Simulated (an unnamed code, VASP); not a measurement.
# MgS: VASP beside the unnamed code

One calculation is typed for both programs; each brings its own data sets. How far apart do they land? The cell is generated by rule, not measured, and may not be a known phase. The structure shown is the end of the unnamed-code relaxation below.

Program: the unnamed code. Level of theory: plane waves, with VASP 6.6.1 beside it; PBE. Results are calculated unless marked as measured.

The structure was built from a prototype and need not be the compound's stable phase.

## Step 1: Set-up

It takes space group I-4m2 (No. 119, tetragonal). The conventional cell has a = 4.059 Å, b = 4.059 Å, c = 5.638 Å, α = 90.00°, β = 90.00°, γ = 90.00°. Nearest to Mg lie 4 S at 2.47 Å. Nearest to S lie 4 Mg at 2.47 Å. Farther neighbours and most contacts between anions are not listed.

## Step 2: unnamed code: relaxation, PBE

The unnamed code runs on its default PAW (the set named soft_2) files.

This run makes the geometry at which the two programs are then compared.

Input file input.yaml:

```yaml
crystal:
  lattice:
    - [4.058792924, 0.0, 0.0]
    - [0.0, 4.058792924, 0.0]
    - [0.0, 0.0, 5.672]
  atoms:
    - { symbol: Mg, position: [0.0, 0.0, 0.0] }
    - { symbol: S, position: [0.5, 0.0, 0.25] }
    - { symbol: Mg, position: [0.5, 0.5, 0.5] }
    - { symbol: S, position: [0.0, 0.5, 0.75] }
kpoints:
  mp_grid: { grid: [6, 6, 4] }
scf:
  occupations: { method: fixed }
  max_iter: 120
hamiltonian:
  xc: pbe
output: {}
relax:
  f_tol: 0.01
  max_steps: 40
  cell: { fix: [a, b, angles] }
```

Run with:

```console
> dft run input.yaml --threads 8 --pin off --max-ram 20480MiB --backend cpu --events-out ev --progress --plain --runs-dir out
```

Numbers of over 12 decimals in the logs are rounded to 6 here.

Log:

```text
Engine: dft, aarch64-unknown-linux-gnu
Pseudopotentials: kind: paw
Pseudopotential: Mg, paw, valence charge 10, recommended cutoff 420 eV (normal), Mg.paw
Pseudopotential: S, paw, valence charge 6, recommended cutoff 420 eV (normal), S.paw
Functional definition: PBE
  parameter kappa = 0.804
  parameter beta = 0.066725
  exchange = pbe_x(kappa = kappa, mu = beta*pi^2/3)
  correlation = pbe_c(beta = beta)
Crystal: 4 atoms, lattice volume = 93.439 Å³
Basis set: ecut = 420 eV, 1859 PW (Γ), exchange–correlation on 60×60×80 points (8 copies of the dense FFT grid, shifted against one another)
Bands: 20, of which v1, the nominal top of the filled ones, is band 16 counted from 1 (15 counted from 0)
Symmetry: 16 space group operations
Space group: I-4m2 (ITA 119), of the structure as read, at distance tolerance 4.5e-5 Å
k-points: 30 of 144 (time reversal used)
Non-local potential: Mg, projectors of the file, l = 0: 3, l = 1: 2, l = 2: 1
Non-local potential: S, projectors of the file, l = 0: 2, l = 1: 2, l = 2: 2
PAW form: soft (Blöchl's): semilocal exchange-correlation on the pseudo side does not see the compensation charge
PAW one-centre angular grid: Mg, 110 points (default); XC on 64 Gauss nodes
PAW one-centre angular grid: S, 110 points (default); XC on 64 Gauss nodes
Initial density: superposition of atomic densities (neutral atoms: chi_scale 0, normalization atom), corrected by the library's trained network
Initial wavefunctions: pseudopotential atomic-orbital guess
Functional: x = pbe(κ = 0.804, μ = 0.219515), c = pbe(β = 0.066725)
SCF iter   1: F=—  HF=-5657.441275 eV  |F-HF|=—  |Δ(HF+E_count)|=         —  Δρ=4.93e-4  dr2=1.16e-4  ethr=1.77e-3  ⟨swp⟩=5.0  Hψ=2575  notcnv=0  defer=59
preconditioner: auto → Resta (q_TF=auto, 2.282 Å⁻¹)  ε∞=3.5  [insulator: Δε(μ)=3.296 eV  Ē_g=9.686 eV  n_scr=20 (ndim 8)  ℏωp=15.4 eV  f_vac=0.024  ε∞_Penn≈3.5]
SCF iter   2: F=—  HF=-5657.438784 eV  |F-HF|=—  |Δ(HF+E_count)|=   2.49e-3  Δρ=3.25e-4  dr2=1.12e-4  ethr=3.61e-7  ⟨swp⟩=2.9  Hψ=1489  notcnv=0  defer=60
SCF iter   3: F=—  HF=-5657.438776 eV  |F-HF|=—  |Δ(HF+E_count)|=   7.98e-6  Δρ=1.91e-4  dr2=3.65e-5  ethr=3.49e-7  ⟨swp⟩=2.7  Hψ=816  notcnv=0  defer=59
SCF iter   4: F=—  HF=-5657.438986 eV  |F-HF|=—  |Δ(HF+E_count)|=   2.10e-4  Δρ=6.76e-5  dr2=4.15e-6  ethr=1.14e-7  ⟨swp⟩=2.0  Hψ=1080  notcnv=0  defer=56
SCF iter   5: F=—  HF=-5657.438986 eV  |F-HF|=—  |Δ(HF+E_count)|=   7.25e-7  Δρ=2.66e-5  dr2=6.24e-7  ethr=1.30e-8  ⟨swp⟩=2.6  Hψ=943  notcnv=0  defer=57
SCF iter   6: F=-5657.438986 eV  HF=-5657.438986 eV  |F-HF|=4.10e-8  |Δ(HF+E_count)|=   7.20e-8  Δρ=8.06e-6  dr2=6.60e-8  ethr=3.13e-10  ⟨swp⟩=3.1  Hψ=2563  notcnv=0
SCF 1 converged in 6 iterations: F = -5657.438986 eV  dr2 = 6.60e-8
  greatest PAW one-centre occupation: 1.000 electrons in one spin orbital (limit 2), on the Mg atom at site 2 (counted from 0), in its partial waves of l = 0
relax step   1: F+E_penalty+E_count = -5657.43898630 eV  Δ(F+E_penalty+E_count) = +0.000e0 eV  max|allowed force component| = 3.036e-17 eV/Å  Δτ_max = 0.0000 Å  P = -0.565 GPa  Ω = 93.439 Å³  fix = [a, b, alpha, beta, gamma]  reactions: a -0.648, b -0.648 GPa  (6 SCF iters, dr2 threshold 1.00e-7 eV, accepted)
[...]
relax step   2: F+E_penalty+E_count = -5657.43959398 eV  Δ(F+E_penalty+E_count) = -6.077e-4 eV  max|allowed force component| = 3.296e-17 eV/Å  Δτ_max = 0.0000 Å  P = -0.368 GPa  Ω = 93.090 Å³  energy of the carried Pulay correction = +7.532e-6 eV  fix = [a, b, alpha, beta, gamma]  reactions: a -0.476, b -0.476 GPa  (4 SCF iters, dr2 threshold 3.96e-7 eV, accepted)
[...]
relax step   3: F+E_penalty+E_count = -5657.43970219 eV  Δ(F+E_penalty+E_count) = -1.082e-4 eV  max|allowed force component| = 9.541e-17 eV/Å  Δτ_max = 0.0000 Å  P = -0.245 GPa  Ω = 92.874 Å³  energy of the carried Pulay correction = +1.221e-5 eV  fix = [a, b, alpha, beta, gamma]  reactions: a -0.367, b -0.367 GPa  (4 SCF iters, dr2 threshold 5.80e-8 eV, accepted)
[...]
relax step   4: F+E_penalty+E_count = -5657.43969077 eV  Δ(F+E_penalty+E_count) = +1.142e-5 eV  max|allowed force component| = 6.137e-17 eV/Å  Δτ_max = 0.0000 Å  P = -0.245 GPa  Ω = 92.874 Å³  fix = [a, b, alpha, beta, gamma]  reactions: a -0.367, b -0.367 GPa  stress off target by 6.44e-4 GPa on what of the cell is left free  SCF on the basis re-selected at this cell (its energy is not comparable with the rows above)  (6 SCF iters)
basis re-selected at this cell: Δ(F+E_penalty+E_count) = +1.142e-5 eV, ΔP = -0.000 GPa vs the last step (what re-selecting the basis moved, of the pressure what is left beyond the Pulay correction that the steps carried, after the strain that the cell walked since its last selection, with what the two solves' SCF thresholds leave and, on support functions, any second-order correction that the steps lacked; it is no m [...]
SCF converged after 6 iterations
Free energy (F): -5657.439691 eV
Harris-Foulkes:  -5657.439691 eV  (|F-HF|=1.82e-12)
Internal energy: -5657.439691 eV  (E = F + TS)
E sigma→0 (E₀):  -5657.439691 eV
Fermi energy:    2.972734 eV
--- Per-component energies (eV) ---
  E_band       = -746.397754
  E_kinetic    = 367.204544
  E_local      = -3788.594559  (includes V_loc(G=0)·N_el)
  E_nonlocal   = 247.108750
  E_hartree    = 1372.810251
  E_xc         = -253.738850
  E_vxc        = -251.593465  (∫ρ·V_xc dr)
  E_paw        = -1785.634088  (= ΣΔE_a)
  E_vpaw       = -66.143499  (= ΣTr[D̂ρ^β])
  E_aug_tail   = -0.000004  (compensation charges beyond the density's cutoff)
  E_ewald      = -1816.595734
  E_smearing   = -0.000000  (= −TS)
  E_closure    = -0.000000  (closes the sum)
  Σ components = -5657.439691   (vs F -5657.439691, Δ=0.00e0)
--- Forces (eV/Å), atoms counted from 1 ---
  atom   1  Mg    -0.00000000     0.00000000    -0.00000000
  atom   2  S      0.00000000    -0.00000000     0.00000000
  atom   3  Mg    -0.00000000     0.00000000    -0.00000000
  atom   4  S      0.00000000    -0.00000000     0.00000000
  max |Σ_I F_I| component: 1.43e-16 eV/Å
--- Stress (GPa, compression-positive) ---
       -0.367023       0.000000       0.000000
        0.000000      -0.367023      -0.000000
        0.000000      -0.000000      -0.000644
  P = ⅓ Tr σ = -0.2449 GPa (-2.449 kbar)
--- Relaxed structure (3 steps of the walk, 3 accepted, 1 SCFs on fresh bases) ---
  F+E_penalty+E_count = -5657.43969077 eV   max|allowed force component| = 6.137e-17 eV/Å   (the final SCF, on the basis selected at the relaxed cell)
  cell:  # Å, volume = 92.8743 Å³
    - [4.058792924, 0.0, 0]
    - [0.0, 4.058792924, 0]
    - [0, 0, 5.637696]
  atoms:
    - { symbol: Mg, position: [0, 0, 0] }
    - { symbol: S, position: [0.5, 0, 0.250000] }
    - { symbol: Mg, position: [0.5, 0.5, 0.500000] }
    - { symbol: S, position: [0, 0.5, 0.750000] }
```

Wall time 2.3 s (8 threads of Arm Neoverse V2, shared host); peak memory 0.45 GiB.

In the SCF lines HF is the Harris–Foulkes energy and dr2 the Hartree energy of the density residual, in eV; the loop may stop once dr2 is under the threshold and the program's other checks hold. Hψ counts applications of the Hamiltonian.

## Step 3: VASP: single point, PBE

The same cell, functional and mesh now go to VASP, with its own data sets.

Lines of VASP's logs that name or quote its potential files are left out.

Input file INCAR:

```
SYSTEM = MgS
PREC = Accurate ; ENCUT = 520
EDIFF = 1E-7 ; ISMEAR = 0
SIGMA = 0.01 ; LREAL = .False.
LASPH = .True. ; NELM = 60
ALGO = Normal ; ISIF = 2
LWAVE = .False. ; LCHARG = .False.
GGA = PE ; NBANDS = 16
```

Input file POSCAR:

```
MgS
1.0
    4.0587929240      0.0000000000      0.0000000000
    0.0000000000      4.0587929240      0.0000000000
    0.0000000000      0.0000000000      5.6376960988
Mg S
2 2
Direct
    0.0000000000      0.0000000000      0.0000000000
    0.5000000000      0.5000000000      0.5000000000
    0.5000000000      0.0000000000      0.2500000000
    0.0000000000      0.5000000000      0.7500000000
```

Input file KPOINTS:

```
regular mesh
0
Gamma
  6 6 4
  0 0 0
```

The projector-augmented-wave data sets are Mg and S (PBE family, release 64).

Run with:

```console
> mpirun -np 1 vasp_std > vasp.out
```

Log:

```text
[banner, memory and clock lines left out]
POSCAR found type information on POSCAR MgS
 POSCAR found :  2 types and       4 ions
 LDA part: xc-table for (Slater+PW92), standard interpolation
 POSCAR, INCAR and KPOINTS ok, starting setup
 FFT: planning ... GRIDC
 FFT: planning ... GRID_SOFT
 FFT: planning ... GRID
 WAVECAR not read
 entering main loop
N       E                     dE             d eps       ncg     rms          rms(c)
DAV:   1     0.606007310040E+02    0.60601E+02   -0.60665E+03   976   0.800E+02
DAV:   2    -0.121992474563E+02   -0.72800E+02   -0.66332E+02  1448   0.135E+02
DAV:   3    -0.179196505065E+02   -0.57204E+01   -0.57023E+01  1280   0.413E+01
DAV:   4    -0.179868992048E+02   -0.67249E-01   -0.67239E-01  1208   0.549E+00
DAV:   5    -0.179881538771E+02   -0.12547E-02   -0.12547E-02  1256   0.761E-01    0.565E+00
DAV:   6    -0.169957949828E+02    0.99236E+00   -0.15414E+00   976   0.569E+00    0.433E+00
DAV:   7    -0.169284513758E+02    0.67344E-01   -0.37442E-01  1096   0.284E+00    0.324E+00
DAV:   8    -0.169455052269E+02   -0.17054E-01   -0.38684E-02  1024   0.135E+00    0.207E+00
DAV:   9    -0.169430014877E+02    0.25037E-02   -0.40412E-03  1112   0.434E-01    0.536E-01
DAV:  10    -0.169434614151E+02   -0.45993E-03   -0.20042E-03  1184   0.201E-01    0.114E-01
DAV:  11    -0.169434844101E+02   -0.22995E-04   -0.16049E-04  1144   0.667E-02    0.699E-02
DAV:  12    -0.169434902864E+02   -0.58763E-05   -0.23696E-05  1144   0.253E-02    0.779E-03
DAV:  13    -0.169434910481E+02   -0.76165E-06   -0.77574E-07  1240   0.471E-03    0.143E-03
DAV:  14    -0.169434909736E+02    0.74438E-07   -0.46842E-08   968   0.131E-03
   1 F= -.16943491E+02 E0= -.16943491E+02  d E =-.478238E-58
```

OUTCAR, selected parts (step 3):

```text
 ion  position               nearest neighbor table
   1  0.000  0.000  0.000-   3 2.47   4 2.47   4 2.47   3 2.47
   2  0.500  0.500  0.500-   3 2.47   4 2.47   3 2.47   4 2.47
   3  0.500  0.000  0.250-   1 2.47   2 2.47   2 2.47   1 2.47
   4  0.000  0.500  0.750-   1 2.47   2 2.47   1 2.47   2 2.47

   2 primitive cells build up your supercell.

   2 primitive cells build up your supercell.

----------------------------------------------------------------------------------------

  volume of cell :      46.4371

  direct lattice vectors                    reciprocal lattice vectors
    -2.029396462 -2.029396462 -2.818848049     0.000000000 -0.246378669 -0.177377422
     2.029396462  2.029396462 -2.818848049     0.246378669  0.000000000 -0.177377422
     2.029396462 -2.029396462  2.818848049     0.246378669 -0.246378669  0.000000000

 Following reciprocal coordinates:
            Coordinates               Weight
  0.000000  0.000000  0.000000      1.000000
  0.166667  0.000000  0.000000      4.000000
  0.333333  0.000000  0.000000      4.000000
  0.500000  0.000000  0.000000      2.000000
  0.166667  0.166667  0.000000      4.000000
  0.333333  0.166667  0.000000      8.000000
  0.500000  0.166667  0.000000      4.000000
  0.333333  0.333333  0.000000      4.000000
  0.500000  0.333333  0.000000      4.000000
  0.500000  0.500000  0.000000      1.000000
  0.000000  0.000000  0.250000      2.000000
  0.166667  0.000000  0.250000      8.000000
[...]
13       9.1167      0.00000
     14       9.1234      0.00000
     15       9.7589      0.00000
     16      10.7616      0.00000

 k-point    13 :       0.3333    0.0000    0.2500
  band No.  band energies     occupation
      1      -9.8547      2.00000
      2      -9.5247      2.00000
      3      -1.8028      2.00000
      4      -1.3329      2.00000
      5      -0.2523      2.00000
      6       0.3036      2.00000
      7       0.6468      2.00000
      8       0.6959      2.00000
      9       5.9990      0.00000
     10       6.4458      0.00000
     11       7.7640      0.00000
     12       8.6724      0.00000
     13       8.8134      0.00000
     14       9.0541      0.00000
     15       9.5173      0.00000
     16       9.5831      0.00000

 k-point    14 :       0.5000    0.0000    0.2500
  band No.  band energies     occupation
      1      -9.6334      2.00000
      2      -9.6334      2.00000
      3      -1.8601      2.00000
      4      -1.8601      2.00000
      5       0.1949      2.00000
      6       0.1949      2.00000
      7       0.5488      2.00000
      8       0.5488      2.00000
      9       6.5035      0.00000
     10       6.5035      0.00000
     11       7.8697      0.00000
     12       7.8697      0.00000
     13       8.8282      0.00000
     14       8.8282      0.00000
     15       9.6033      0.00000
     16       9.6033      0.00000

 k-point    15 :       0.1667    0.1667    0.2500
  band No.  band energies     occupation
      1      -9.9874      2.00000
      2      -9.5052      2.00000
      3      -1.4933      2.00000
      4      -0.6259      2.00000
      5      -0.4963      2.00000
      6       0.0523      2.00000
      7       0.3952      2.00000
      8       0.8333      2.00000
      9       6.0178      0.00000
     10       6.2734      0.00000
     11       7.7463      0.00000
     12       8.1859      0.00000
     13       8.7308      0.00000
     14       8.9076      0.00000
     15       9.3993      0.00000
     16      10.2637      0.00000

 [... further k-points ...]

------------------------ aborting loop because EDIFF is reached ----------------------------------------

  FORCE on cell =-STRESS in cart. coord.  units (eV):
  Direction    XX          YY          ZZ          XY          YZ          ZX
  --------------------------------------------------------------------------------------
  augment   -34.03503   -34.03503   -34.05907    -0.00000     0.00000     0.00000
  -------------------------------------------------------------------------------------
  Total       -0.3006386     -0.3006386     -0.0855386      0.0000000      0.0000000     -0.0000000
  in kB       -5.1863265     -5.1863265     -1.4756286      0.0000000      0.0000000     -0.0000000
  external PRESSURE =      -3.9494272 kB  Pullay stress =       0.0000000 kB

 VOLUME and BASIS-vectors are now :
 -----------------------------------------------------------------------------
  energy-cutoff  :      520.00
  volume of cell :       92.87
      direct lattice vectors                 reciprocal lattice vectors
     4.058792924  0.000000000  0.000000000     0.246378669  0.000000000  0.000000000
     0.000000000  4.058792924  0.000000000     0.000000000  0.246378669  0.000000000
     0.000000000  0.000000000  5.637696099     0.000000000  0.000000000  0.177377422

 POSITION                                       TOTAL-FORCE (eV/Angst)
 -----------------------------------------------------------------------------------
      0.00000      0.00000      0.00000         0.000000     -0.000000     -0.000000
      2.02940      2.02940      2.81885         0.000000     -0.000000     -0.000000
      2.02940      0.00000      1.40942        -0.000000      0.000000     -0.000000
      0.00000      2.02940      4.22827         0.000000      0.000000      0.000000
 -----------------------------------------------------------------------------------
    total drift:                                0.000000     -0.000000     -0.000000

  FREE ENERGIE OF THE ION-ELECTRON SYSTEM (eV)
  ---------------------------------------------------
  free  energy   TOTEN  =       -16.9434909736 eV

  energy  without entropy=      -16.9434909736  energy(sigma->0) =      -16.94349097

[... 9 further parts left out ...]
```

The run ends at a pressure of -0.39 GPa.

## Step 4: Side by side

Known differences besides the potentials themselves: fixed occupations in the unnamed code, narrow Gaussian smearing in VASP; the data sets hold 32 valence electrons in the unnamed code (on its default PAW (the set named soft_2) files) and 16 in VASP; the cutoff is 420 eV in the unnamed code and 520 eV in VASP; the unnamed code's pressure holds a Pulay correction, VASP's none. Total energies have different zeros and are not compared.

The two programs side by side:

```
              quantity  unnamed  VASP  difference
        pressure (GPa)   -0.24  -0.39       +0.15
gap on the k mesh (eV)   3.320  3.312      +0.008
```

A gap on the mesh is an upper bound, since the band edges may lie between its points.

## Step 5: Outcome

```
difference in gap on the k mesh (single point, PBE) : 0.0081 eV
```

In words: The difference in gap on the k mesh is 0.0081 eV (single point, PBE), within the 0.08 eV picked in this series as the mark of a large difference. The data sets hold unlike numbers of valence electrons (32 in the unnamed code and 16 in VASP), so part of the differences may come from the potentials. 1 further pair of this series is not shown here. How closely two codes agree says nothing of how well the functional describes the real material.

[Lines on the potential files, build, host, timing and source positions are cut from VASP's logs without a mark.]

[Logs are printed without paths, hosts, clocks, repeated set-up lines and the standing remarks that a program may print on its own settings, such as how far it seeks lower states.]

[Hosts, paths, dates, database ids (printed as entryN), source tags and the programs' standing remarks are cut or masked in the printed files.]

[VASP runs that did not converge can be left out without a line of their own.]
